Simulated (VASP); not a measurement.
# NaTeRh (P3m1) in VASP: reference runs

Aim: a first look at NaTeRh with PBE, on the cell as given.

All numbers are computed with VASP 6.6.1; they aren't measurements. Logs are shortened: lines on timing, memory, paths and dates and some standing lists are left out, and cuts for length are marked.

### 1 Starting point

It takes space group P3m1 (No. 156, trigonal). Conventional cell: a = 3.645 Å, b = 3.645 Å, c = 5.054 Å, α = 90.00°, β = 90.00°, γ = 120.00°. Na (site symmetry 3m) has 3 Te at 2.39 Å as nearest neighbours. Around Te (site symmetry 3m) lie 3 Na at 2.39 Å and 3 Rh at 2.49 Å. Rh (site symmetry 3m) has 3 Te at 2.49 Å as nearest neighbours.

The cell was built by a generator and needn't be a form met in nature.

### 2 Single point, PBE

INCAR reads:

```
SYSTEM = NaTeRh
PREC = Accurate
ENCUT = 520
EDIFF = 1E-7
ISMEAR = -1
SIGMA = 0.05
LREAL = .False.
LASPH = .True.
NELM = 60
ALGO = Normal
ISIF = 2
LWAVE = .False.
LCHARG = .False.
GGA = PE
NBANDS = 21
```

KPOINTS reads:

```
Automatic mesh
0
Gamma
  8 8 5
  0 0 0
```

POSCAR reads:

```
NaTeRh
1.0
    3.6453723400      0.0000000000      0.0000000000
   -1.8226861700      3.1569850600      0.0000000000
    0.0000000000      0.0000000000      5.0541131300
Na Te Rh
1 1 1
Direct
    0.3333333300      0.6666666700      0.2378226800
    0.0000000000      0.0000000000      0.0128676500
    0.6666666700      0.3333333300      0.7493096600
```

Potentials or basis: VASP PAW PBE potentials, release 64 (Na_pv, Te, Rh_pv).

Command:

```bash
$ cat potpaw_PBE.64/Na_pv/POTCAR potpaw_PBE.64/Te/POTCAR potpaw_PBE.64/Rh_pv/POTCAR > POTCAR
$ mpirun -np 1 vasp_std > vasp.out
```

OUTCAR:

```text
SYSTEM = NaTeRh
   PREC = Accurate
   ENCUT = 520
   EDIFF = 1E-7
   ISMEAR = -1
   LREAL = .False.
   LASPH = .True.
   NELM = 60
   ISIF = 2
   GGA = PE

 ion  position               nearest neighbor table
   1  0.333  0.667  0.238-   2 2.39   2 2.39   2 2.39
   2  0.000  0.000  0.013-   1 2.39   1 2.39   1 2.39   3 2.49   3 2.49   3 2.49
   3  0.667  0.333  0.749-   2 2.49   2 2.49   2 2.49

  LATTYP: Found a hexagonal cell.
 ALAT       =     3.6453723400
 C/A-ratio  =     1.3864463376

  Lattice vectors:

 A1 = (   3.6453723400,   0.0000000000,   0.0000000000)
 A2 = (  -1.8226861700,   3.1569850600,   0.0000000000)
 A3 = (   0.0000000000,   0.0000000000,   5.0541131300)

Analysis of symmetry for initial positions (statically):
=====================================================================
 Subroutine PRICEL returns:
 Original cell was already a primitive cell.

 Routine SETGRP: Setting up the symmetry group for a
 hexagonal supercell.

 Subroutine GETGRP returns: Found  6 space group operations
 (whereof  6 operations were pure point group operations)
 out of a pool of 24 trial point group operations.

The static configuration has the point symmetry C_3v.

Analysis of symmetry for dynamics (positions and initial velocities):
=====================================================================
 Subroutine PRICEL returns:
 Original cell was already a primitive cell.

 Routine SETGRP: Setting up the symmetry group for a
 hexagonal supercell.

 Subroutine GETGRP returns: Found  6 space group operations
 (whereof  6 operations were pure point group operations)
 out of a pool of 24 trial point group operations.

The dynamic configuration has the point symmetry C_3v.

 Subroutine INISYM returns: Found  6 space group operations
 (whereof  6 operations are pure point group operations),
 and found     1 'primitive' translations

----------------------------------------------------------------------------------------

                                     Primitive cell

  volume of cell :      58.1647

  direct lattice vectors                    reciprocal lattice vectors
     3.645372340  0.000000000  0.000000000     0.274320400  0.158378957  0.000000000
    -1.822686170  3.156985060  0.000000000     0.000000000  0.316757913  0.000000000
     0.000000000  0.000000000  5.054113130     0.000000000  0.000000000  0.197858650

  length of vectors
     3.645372340  3.645372346  5.054113130     0.316757914  0.316757913  0.197858650

  position of ions in fractional coordinates (direct lattice)
     0.333333330  0.666666670  0.237822680
     0.000000000  0.000000000  0.012867650
     0.666666670  0.333333330  0.749309660

  ion indices of the primitive-cell ions
   primitive index   ion index
                 1           1
                 2           2
                 3           3

----------------------------------------------------------------------------------------

 KPOINTS: Automatic mesh

Automatic generation of k-mesh.
 Grid dimensions read from file:
 generate k-points for:    8    8    5

 Generating k-lattice:

  Cartesian coordinates                     Fractional coordinates (reciprocal lattice)
     0.034290050  0.019797370  0.000000000     0.125000000  0.000000000  0.000000000
     0.000000000  0.039594739  0.000000000     0.000000000  0.125000000  0.000000000
     0.000000000  0.000000000  0.039571730     0.000000000  0.000000000  0.200000000

  Length of vectors
     0.039594739  0.039594739  0.039571730

  Shift w.r.t. Gamma in fractional coordinates (k-lattice)
     0.000000000  0.000000000  0.000000000

 Subroutine IBZKPT returns following result:
 ===========================================

 Found     40 irreducible k-points:

 Following reciprocal coordinates:
            Coordinates               Weight
  0.000000  0.000000  0.000000      1.000000
  0.125000  0.000000  0.000000      6.000000
  0.250000  0.000000  0.000000      6.000000
  0.375000  0.000000  0.000000      6.000000
  0.500000  0.000000  0.000000      3.000000
  0.125000  0.125000  0.000000      6.000000
[... 16 lines left out ...]
 -0.125000  0.500000  0.200000     12.000000
  0.250000  0.250000  0.200000     12.000000
 [... further k-points ...]
   k-points           NKPTS =     40   k-points in BZ     NKDIM =     40   number of bands    NBANDS=     21
   number of dos      NEDOS =    301   number of ions     NIONS =      3
   total plane-waves  NPLWV =  31360
   dimension x,y,z NGX =    28 NGY =   28 NGZ =   40
   dimension x,y,z NGXF=    56 NGYF=   56 NGZF=   80
   ions per type =               1   1   1
   NGX,Y,Z   is equivalent  to a cutoff of  12.77, 12.77, 13.16 a.u.
   NGXF,Y,Z  is equivalent  to a cutoff of  25.54, 25.54, 26.31 a.u.
 SYSTEM =  NaTeRh
   PREC   = accura    normal or accurate (medium, high low for compatibility)
   ISTART =      0    job   : 0-new  1-cont  2-samecut
   ICHARG =      2    charge: 1-file 2-atom 10-const
   ISPIN  =      1    spin polarized calculation?
   LNONCOLLINEAR =      F non collinear calculations
   LSORBIT =      F    spin-orbit coupling
   LASPH  =      T    aspherical Exc in radial PAW
   ENCUT  =  520.0 eV  38.22 Ry    6.18 a.u.   6.78  6.78  9.40*2*pi/ulx,y,z
   NELM   =     60;   NELMIN=  2; NELMDL= -5     # of ELM steps
   EDIFF  = 0.1E-06   stopping-criterion for ELM
   LREAL  =      F    real-space projection
   EDIFFG = 0.1E-05   stopping-criterion for IOM
   NSW    =      0    number of steps for IOM
   IBRION =     -1    ionic relax: 0-MD 1-quasi-New 2-CG
   NFREE  =      0    steps in history (QN), initial steepest desc. (CG)
   ISIF   =      2    stress and relaxation
   ISYM   =      2    0-nonsym 1-usesym 2-fastsym
   POTIM  = 0.5000    time-step for ionic-motion
   TEBEG  =    0.0;   TEEND  =   0.0 temperature during run
   PSTRESS=    0.0 pullay stress
   NELECT =      28.0000    total number of electrons
   NUPDOWN=      -1.0000    fix difference up-down
   EMIN   =  10.00;   EMAX   =-10.00  energy-range for DOS
   EFERMI =   0.00;   METHOD = LEGACY
   ISMEAR =    -1;   SIGMA  =   0.05  broadening in eV -4-tet -1-fermi 0-gaus
   EFERMI_NEDOS =   21; number of points for ismear=-14 and -15
   IALGO  =     38    algorithm
   IMIX   =      4    mixing-type and parameters
     AMIX     =   0.40;   BMIX     =  1.00
     AMIX_MAG =   1.60;   BMIX_MAG =  1.00
  volume/ion in A,a.u.               =      19.39       130.84
  Fermi-wavevector in a.u.,A,eV,Ry     =   1.283043  2.424599 22.397885  1.646198
  Thomas-Fermi vector in A             =   2.415319
   LORBIT       =      0    0 simple, 1 ext, 2 COOP (PROOUT), +10 PAW based schemes
   GGA     = PE    functional components
   LHFCALC =     F    Hartree Fock is set to
   AEXX    =    0.0000 exact exchange contribution
   IVDW    =     0    specifies the selected vdW correction
   LEPSILON=     F    determine dielectric tensor
   LRPA    =     F    only Hartree local field effects (RPA)
 non-spin polarized calculation
  energy-cutoff  :      520.00
  volume of cell :       58.16
 maximum number of plane-waves:      1585
 NGX is ok and might be reduce to    28
   NGX = 13   NGY = 13   NGZ = 19

 number of electron      27.9999995 magnetization

 Free energy of the ion-electron system (eV)
  ---------------------------------------------------
  ext. energy  EPLUGINS =         0.00000000
  ---------------------------------------------------
  free energy    TOTEN  =        -9.25342287 eV

  energy without entropy =       -9.24029164  energy(sigma->0) =       -9.24685725

 E-fermi :   7.9858     XC(G=0): -10.5392

 val. band max:        7.9432225211   @ k =   0.3750   0.2500   0.4000
 cond. band min:       8.0055075374   @ k =   0.2500   0.2500   0.4000
 fundamental gap:      0.0622850163
 Fermi energy:         7.9857571806

 k-point     1 :       0.0000    0.0000    0.0000
  band No.  band energies     occupation
      1     -38.4304      2.00000
      2     -38.4304      2.00000
      3     -38.3758      2.00000
      4     -17.2747      2.00000
      5     -17.2747      2.00000
      6     -17.2353      2.00000
[... 13 lines left out ...]
     20      16.6343      0.00000
     21      19.1662      0.00000

 k-point     2 :       0.1250    0.0000    0.0000
  band No.  band energies     occupation
      1     -38.4339      2.00000
      2     -38.4312      2.00000
      3     -38.3750      2.00000
      4     -17.2912      2.00000
      5     -17.2773      2.00000
      6     -17.2293      2.00000
[... 13 lines left out ...]
     20      16.9321      0.00000
     21      18.3577      0.00000

 k-point     3 :       0.2500    0.0000    0.0000
  band No.  band energies     occupation
      1     -38.4424      2.00000
      2     -38.4331      2.00000
      3     -38.3732      2.00000
      4     -17.3250      2.00000
      5     -17.2834      2.00000
      6     -17.2205      2.00000
[... 13 lines left out ...]
     20      16.6133      0.00000
     21      17.6256      0.00000

 k-point     4 :       0.3750    0.0000    0.0000
  band No.  band energies     occupation
      1     -38.4508      2.00000
      2     -38.4351      2.00000
      3     -38.3716      2.00000
      4     -17.3562      2.00000
      5     -17.2896      2.00000
      6     -17.2138      2.00000
[... 13 lines left out ...]
     20      16.9349      0.00000
     21      17.9666      0.00000

 k-point     5 :       0.5000    0.0000    0.0000
  band No.  band energies     occupation
      1     -38.4543      2.00000
      2     -38.4359      2.00000
      3     -38.3709      2.00000
      4     -17.3687      2.00000
      5     -17.2921      2.00000
      6     -17.2113      2.00000
[... 13 lines left out ...]
     20      16.6695      0.00000
     21      18.1727      0.00000

 k-point     6 :       0.1250    0.1250    0.0000
  band No.  band energies     occupation
      1     -38.4396      2.00000
      2     -38.4329      2.00000
      3     -38.3737      2.00000
      4     -17.3143      2.00000
      5     -17.2829      2.00000
      6     -17.2226      2.00000
[... 13 lines left out ...]
     20      16.2010      0.00000
     21      17.6957      0.00000

 k-point     7 :       0.2500    0.1250    0.0000
  band No.  band energies     occupation
      1     -38.4472      2.00000
      2     -38.4357      2.00000
      3     -38.3720      2.00000
      4     -17.3433      2.00000
      5     -17.2919      2.00000
      6     -17.2154      2.00000
[... 13 lines left out ...]
     20      15.7960      0.00000
     21      16.4409      0.00000
[... 291 lines left out ...]
      1     -38.4472      2.00000
      2     -38.4357      2.00000
      3     -38.3721      2.00000
      4     -17.3432      2.00000
      5     -17.2919      2.00000
      6     -17.2158      2.00000
[... 13 lines left out ...]
     20      16.0246      0.00000
     21      17.4091      0.00000

 k-point    21 :      -0.1250    0.3750    0.2000
  band No.  band energies     occupation
      1     -38.4472      2.00000
      2     -38.4357      2.00000
      3     -38.3721      2.00000
      4     -17.3431      2.00000
      5     -17.2919      2.00000
      6     -17.2159      2.00000
[... 13 lines left out ...]
     20      16.3541      0.00000
     21      16.7464      0.00000

 k-point    22 :       0.3750    0.1250    0.2000
  band No.  band energies     occupation
      1     -38.4525      2.00000
      2     -38.4376      2.00000
      3     -38.3709      2.00000
      4     -17.3625      2.00000
      5     -17.2984      2.00000
      6     -17.2112      2.00000
[... 13 lines left out ...]
     20      15.0536      0.00000
     21      17.8225      0.00000

 k-point    23 :      -0.1250    0.5000    0.2000
  band No.  band energies     occupation
      1     -38.4525      2.00000
      2     -38.4376      2.00000
      3     -38.3709      2.00000
      4     -17.3625      2.00000
      5     -17.2984      2.00000
      6     -17.2113      2.00000
[... 13 lines left out ...]
     20      14.9355      0.00000
     21      17.6699      0.00000

 k-point    24 :       0.2500    0.2500    0.2000
  band No.  band energies     occupation
      1     -38.4501      2.00000
      2     -38.4400      2.00000
      3     -38.3709      2.00000
      4     -17.3551      2.00000
      5     -17.3060      2.00000
      6     -17.2110      2.00000
[... 13 lines left out ...]
     20      15.8565      0.00000
     21      16.6526      0.00000

 [... further k-points ...]

------------------------ aborting loop because EDIFF is reached ----------------------------------------

  FORCE on cell =-STRESS in cart. coord.  units (eV):
  Direction    XX          YY          ZZ          XY          YZ          ZX
  --------------------------------------------------------------------------------------
  -------------------------------------------------------------------------------------
  Total       12.2220034     12.2220035      6.2202934      0.0000000      0.0000000      0.0000000
  in kB      336.6616169    336.6616184    171.3413056      0.0000000      0.0000000      0.0000000
  external PRESSURE =     281.5548470 kB  Pullay stress =       0.0000000 kB

 VOLUME and BASIS-vectors are now :
 -----------------------------------------------------------------------------
  energy-cutoff  :      520.00
  volume of cell :       58.16
      direct lattice vectors                 reciprocal lattice vectors
     3.645372340  0.000000000  0.000000000     0.274320400  0.158378957  0.000000000
    -1.822686170  3.156985060  0.000000000     0.000000000  0.316757913  0.000000000
     0.000000000  0.000000000  5.054113130     0.000000000  0.000000000  0.197858650

 POSITION                                       TOTAL-FORCE (eV/Angst)
 -----------------------------------------------------------------------------------
     -0.00000      2.10466      1.20198         0.000000      0.000000      4.921322
      0.00000      0.00000      0.06503         0.000000     -0.000000     -4.470733
      1.82269      1.05233      3.78710        -0.000000     -0.000000     -0.450588
 -----------------------------------------------------------------------------------
    total drift:                               -0.000019      0.000011      0.000276

  FREE ENERGIE OF THE ION-ELECTRON SYSTEM (eV)
  ---------------------------------------------------
  free  energy   TOTEN  =        -9.2534228696 eV

  energy  without entropy=       -9.2402916403  energy(sigma->0) =       -9.24685725
```

Wall time 51 s (1 thread of Intel Xeon Platinum 8559C (Emerald Rapids), shared host); peak memory 0.2 GiB.

What came out:

```
Free energy            : -9.2534 eV
Pressure               : 28.2 GPa
Largest force          : 4.921 eV/Å
Band gap on the k mesh : none (metal or under the smearing width)
```

Forces in eV/Å, atoms in the order of the input:
```
Na   0.000  0.000  4.921
Te   0.000  0.000 -4.471
Rh   0.000  0.000 -0.451
```

Stress tensor (GPa, compression positive):
```
33.67  0.00  0.00
 0.00 33.67  0.00
 0.00  0.00 17.13
```

Levels at points of the mesh, in eV from the Fermi level:
| k point | band 10 | band 11 | band 12 | band 13 | band 14 | band 15 | band 16 | band 17 | band 18 | band 19 |
| --- | --- | --- | --- | --- | --- | --- | --- | --- | --- | --- |
| (0.00, 0.00, 0.00) | -4.23 | -2.42 | -2.42 | -1.48 | -1.21 | 1.34 | 1.34 | 5.37 | 6.96 | 6.96 |
| (0.50, 0.00, 0.00) | -4.39 | -2.88 | -1.83 | -1.72 | -1.22 | 0.13 | 1.98 | 4.09 | 4.73 | 5.26 |

Caveat: the pressure on the cell as given is tens of GPa; forces of over 1 eV/Å show positions far from the minimum, so gaps and moduli don't describe the material at rest.
